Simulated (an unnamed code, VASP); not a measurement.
# Ga2Se3 (alpha-Ga2Se3 ferroelectric layer, 1 layer) in two plane-wave programs, part 2 of 2

One calculation is typed for both programs; each brings its own data sets. How far apart do they land? Of the first pair: The structure shown is the start of the unnamed-code relaxation below; VASP solves that cell, so the two are compared at the walk's first step.

VASP 6.6.1 and the unnamed code.

So far: Starting point; the unnamed code: relaxation, PBE; VASP: single point, PBE, start cell, pair 1.

### Step 3. VASP: single point, PBE, start cell, pair 1 (continued)

Level of this step: PBE; plane waves and PAW (Se, Ga_d) (VASP).

Numbers of over 12 decimals in the logs are rounded to 6 here.

From OUTCAR (step 3):

```text
ion  position               nearest neighbor table
   1  0.000  0.000  0.348-   4 2.54   4 2.54   4 2.54
   2  0.333  0.667  0.517-   4 2.42   5 2.77   5 2.77   5 2.77
   3  0.000  0.000  0.652-   5 2.55   5 2.55   5 2.55
   4  0.333  0.667  0.405-   2 2.42   1 2.54   1 2.54   1 2.54
   5  0.667  0.333  0.594-   3 2.55   3 2.55   3 2.55   2 2.77   2 2.77   2 2.77

  LATTYP: Found a hexagonal cell.
 ALAT       =     3.8400000000
 C/A-ratio  =     5.6172260417

 Subroutine GETGRP returns: Found  6 space group operations
 (whereof  6 operations were pure point group operations)

The static configuration has the point symmetry C_3v.

 Found     19 irreducible k-points:

   k-points           NKPTS =     19   k-points in BZ     NKDIM =     19   number of bands    NBANDS=     28

   dimension x,y,z NGX =    28 NGY =   28 NGZ =  144
   dimension x,y,z NGXF=    56 NGYF=   56 NGZF=  288

   ENCUT  =  400.0 eV  29.40 Ry    5.42 a.u.   6.26  6.26 35.18*2*pi/ulx,y,z

   NELECT =      44.0000    total number of electrons

 k-points in reciprocal lattice and weights: Automatic mesh
   0.00000000  0.00000000  0.00000000       0.007
   0.08333333 -0.00000000  0.00000000       0.042
   0.16666667 -0.00000000  0.00000000       0.042
   0.25000000  0.00000000  0.00000000       0.042
   0.33333333 -0.00000000  0.00000000       0.042
   0.41666667  0.00000000  0.00000000       0.042
   0.50000000  0.00000000  0.00000000       0.021
   0.08333333  0.08333333  0.00000000       0.042
   0.16666667  0.08333333  0.00000000       0.083
[...]
0.33333333  0.25000000  0.00000000       0.083
   0.33333333  0.33333333  0.00000000       0.014

 dipolmoment           0.000000      0.000000      0.063199 electrons x Angstroem

 average (electrostatic) potential at core
       1 -60.1297       2 -59.2864       3 -59.2720       4 -72.3509       5 -71.8265

 E-fermi :  -1.1866

 k-point     1 :       0.0000    0.0000    0.0000
  band No.  band energies     occupation
    ...
     18      -2.9844      2.00000
     19      -2.1826      2.00000
     20      -2.1826      2.00000
     21      -1.7943      1.99999
     22      -1.7943      1.99999
     23      -0.7845      0.00064
     24       0.1088      0.00000
     25       1.9418      0.00000
     26       2.8330      0.00000
     27       2.8577      0.00000
    ...

 k-point     2 :       0.0833   -0.0000    0.0000
  band No.  band energies     occupation
    ...
     18      -3.0881      2.00000
     19      -2.7511      2.00000
     20      -2.3973      2.00000
     21      -2.0538      2.00000
     22      -1.7211      1.99995
     23      -0.3813      0.00000
     24       0.5214      0.00000
     25       2.2705      0.00000
     26       2.4527      0.00000
     27       2.9905      0.00000
    ...

 k-point     3 :       0.1667   -0.0000    0.0000
  band No.  band energies     occupation
    ...
     18      -3.3462      2.00000
     19      -3.0773      2.00000
     20      -2.7843      2.00000
     21      -2.5756      2.00000
     22      -1.7012      1.99993
     23       0.0606      0.00000
     24       0.8554      0.00000
     25       1.9619      0.00000
     26       2.7342      0.00000
     27       3.2701      0.00000
    ...

  Total       -0.7229703     -0.7229705     -2.9595987     -0.0000000      0.0000000     -0.0000000
  in kB       -4.2051816     -4.2051828    -17.2146085     -0.0000000      0.0000000     -0.0000000
  external PRESSURE =      -8.5416577 kB  Pullay stress =       0.0000000 kB

  energy-cutoff  :      400.00
  volume of cell :      275.45
      direct lattice vectors                 reciprocal lattice vectors
     3.840000000  0.000000000  0.000000000     0.260416667  0.150351612  0.000000000
    -1.920000000  3.325538000  0.000000000     0.000000000  0.300703225  0.000000000
     0.000000000  0.000000000 21.570148000     0.000000000  0.000000000  0.046360368

 POSITION                                       TOTAL-FORCE (eV/Angst)
 -----------------------------------------------------------------------------------
      0.00000      0.00000      7.50000         0.000000     -0.000000      0.664672
      0.00000      2.21702     11.15952        -0.000000     -0.000000     -0.195930
      0.00000      0.00000     14.07015         0.000000     -0.000000     -0.109895
      0.00000      2.21702      8.73952         0.000000      0.000000     -0.128803
      1.92000      1.10851     12.82015        -0.000000     -0.000000     -0.230043
 -----------------------------------------------------------------------------------
    total drift:                                0.000000      0.000145     -0.000600

  FREE ENERGIE OF THE ION-ELECTRON SYSTEM (eV)
  ---------------------------------------------------
  free  energy   TOTEN  =       -18.7889329391 eV

  energy  without entropy=      -18.7889267663  energy(sigma->0) =      -18.78892985

 vacuum level on the upper side and lower side of the slab         4.169         3.274

 total charge
# of ion       s       p       d       tot
------------------------------------------
    1        1.473   2.311   0.024   3.808
    2        1.470   2.327   0.025   3.823
    3        1.475   2.313   0.025   3.813
    4        0.865   0.654  10.000  11.519
    5        0.815   0.610  10.017  11.442
--------------------------------------------------
tot          6.098   8.216  20.091  34.405

[... 3 further parts left out ...]
```

The gap is read on the k-mesh alone, so it is an upper bound where the band edges lie off the mesh.

### Step 4. Comparison

Known differences besides the potentials themselves: the data sets hold 74 valence electrons in the unnamed code (on its default PAW (the set named soft_2) files) and 44 in VASP; the cutoff is 420 eV in the unnamed code and 400 eV in VASP. Total energies have different zeros and are not compared.

Forces (eV/Å; atoms numbered as in POSCAR):

```csv
atom,"unnamed code x, y, z","VASP x, y, z"
Se1,"0.000, 0.000, 0.685","0.000, 0.000, 0.665"
Se2,"0.000, 0.000, -0.204","0.000, 0.000, -0.196"
Se3,"0.000, 0.000, -0.128","0.000, 0.000, -0.110"
Ga4,"0.000, 0.000, -0.128","0.000, 0.000, -0.129"
Ga5,"0.000, 0.000, -0.225","0.000, 0.000, -0.230"
```

The forces differ by 7.5 meV/Å r.m.s., which is 3.8 % of the r.m.s. force of 0.194 eV/Å (both taken over all components). Where the cell holds vacuum, a pressure given here is an average over it and none of the material.

### Step 5. The unnamed code: relaxation, PBE

This run makes the geometry at which the two programs are then compared.

The structure compared here is the end of the unnamed-code relaxation.

This is the run of step 2 again, met here at its other cell.

### Step 6. VASP: single point, PBE, cell relaxed in part, pair 2

The same cell, functional, mesh and smearing now go to VASP, with its own data sets.

INCAR

```
SYSTEM = Ga2Se3
PREC = Accurate
ENCUT = 500
EDIFF = 1E-06
NELM = 120
ISMEAR = -1
SIGMA = 0.05
LREAL = .FALSE.
ALGO = Normal
GGA = PE
NBANDS = 28
LORBIT = 11
LWAVE = .FALSE.
LCHARG = .FALSE.
ISIF = 2
LDIPOL = .TRUE.
IDIPOL = 3
DIPOL = 0.5 0.5 0.504
LVHAR = .TRUE.
LASPH = .TRUE.
GGA_COMPAT = .FALSE.
EFERMI = MIDGAP
NELMDL = -8
KPAR = 2
```

POSCAR

```
Ga2Se3
1.0
    3.8392623664      0.0000000000      0.0000000000
   -1.9196311832      3.3248987411      0.0000000000
    0.0000000000      0.0000000000     21.5701484442
Se Ga
3 2
Direct
    0.0000000000      0.0000000000      0.3539751734
    0.3333333333      0.6666666667      0.5164704132
    0.0000000000      0.0000000000      0.6485324689
    0.3333333333      0.6666666667      0.4070722970
    0.6666666667      0.3333333333      0.5908228669
```

KPOINTS

```
Automatic mesh
0
Gamma
12 12 1
0 0 0
```

Potentials, in the order of the species: Se and Ga_d (PBE family, release 64).

Started as:

```sh
$ mpirun -np 2 vasp_std
```

The program printed:

```text
[... set-up lines as in an earlier step ...]
 entering main loop
       N       E                     dE             d eps       ncg     rms          rms(c)
DAV:   1     0.335588002726E+03    0.33559E+03   -0.18991E+04  1120   0.149E+03
DAV:   2     0.269572013546E+02   -0.30863E+03   -0.29958E+03  1260   0.338E+02
DAV:   3    -0.170071752972E+02   -0.43964E+02   -0.43328E+02  1304   0.126E+02
DAV:   4    -0.193368046112E+02   -0.23296E+01   -0.23205E+01  1424   0.308E+01
[...]
DAV:  23    -0.188487489311E+02   -0.50890E-05   -0.13186E-07   800   0.144E-03    0.344E-04
DAV:  24    -0.188487532489E+02   -0.43178E-05   -0.15484E-07   756   0.133E-03    0.473E-04
DAV:  25    -0.188487537607E+02   -0.51179E-06   -0.10452E-08   732   0.740E-04
   1 F= -.18848754E+02 E0= -.18848751E+02  d E =-.471555E-05
```

OUTCAR, selected parts (step 6):

```text
  Total        0.0820567      0.0820567      0.1079445     -0.0000000      0.0000000      0.0000000
  in kB        0.4774690      0.4774690      0.6281042     -0.0000000      0.0000000      0.0000000
  external PRESSURE =       0.5276808 kB  Pullay stress =       0.0000000 kB

 POSITION                                       TOTAL-FORCE (eV/Angst)
 -----------------------------------------------------------------------------------
      0.00000      0.00000      7.63530         0.000000      0.000000     -0.023759
     -0.00000      2.21660     11.14034         0.000000      0.000000      0.010077
      0.00000      0.00000     13.98894         0.000000      0.000000      0.021623
     -0.00000      2.21660      8.78061        -0.000000     -0.000000      0.004225
      1.91963      1.10830     12.74414        -0.000000      0.000000     -0.012166
 -----------------------------------------------------------------------------------
    total drift:                                0.000000     -0.000001     -0.001024

  FREE ENERGIE OF THE ION-ELECTRON SYSTEM (eV)
  ---------------------------------------------------
  free  energy   TOTEN  =       -18.8487537607 eV

  energy  without entropy=      -18.8487490452  energy(sigma->0) =      -18.84875140

[... 1 part as in an earlier step ...]

[... 2 further parts left out ...]
[key lines of the parts left out:]
E-fermi :  -1.2346
```

### Step 7. Comparison

What differs besides the data sets and the points named for the pairs above, as far as they apply: the data sets hold 74 valence electrons in the unnamed code (on its default PAW (the set named soft_2) files) and 44 in VASP; the cutoff is 420 eV in the unnamed code and 500 eV in VASP; the unnamed code's pressure holds a Pulay correction, VASP's none. Total energies have different zeros and are not compared.

The two programs side by side:

```csv
quantity,unnamed code,VASP,difference
pressure (GPa),0.00,0.05,-0.05
gap on the k mesh (eV),0.936,0.924,+0.012
```

The largest component of a force difference here is 22 meV/Å. A gap on the mesh is an upper bound, since the band edges may lie between its points. Where the cell holds vacuum, a pressure given here is an average over it and none of the material.

### Step 8. What came out

```
r.m.s. force difference (single point, PBE, start cell, pair 1)                   : 7.5 meV/Å
difference in gap on the k mesh (single point, PBE, cell relaxed in part, pair 2) : 0.012 eV
r.m.s. force difference (single point, PBE, cell relaxed in part, pair 2)         : 7.8 meV/Å
```

**Reading.** The r.m.s. force difference is 7.8 meV/Å (single point, PBE, cell relaxed in part, pair 2), within the 12 meV/Å picked in this series as the mark of a large difference. The data sets hold unlike numbers of valence electrons (74 in the unnamed code and 44 in VASP), so part of the differences may come from the potentials. How closely two codes agree says nothing of how well the functional describes the real material.

[Lines on the potential files, build, host, timing and source positions are cut from VASP's logs without a mark.]

[Logs are printed without paths, hosts, clocks, repeated set-up lines and the standing remarks that a program may print on its own settings, such as how far it seeks lower states.]

[Hosts, paths, dates, database ids (printed as entryN), source tags and the programs' standing remarks are cut or masked in the printed files.]

[VASP runs that did not converge can be left out without a line of their own.]
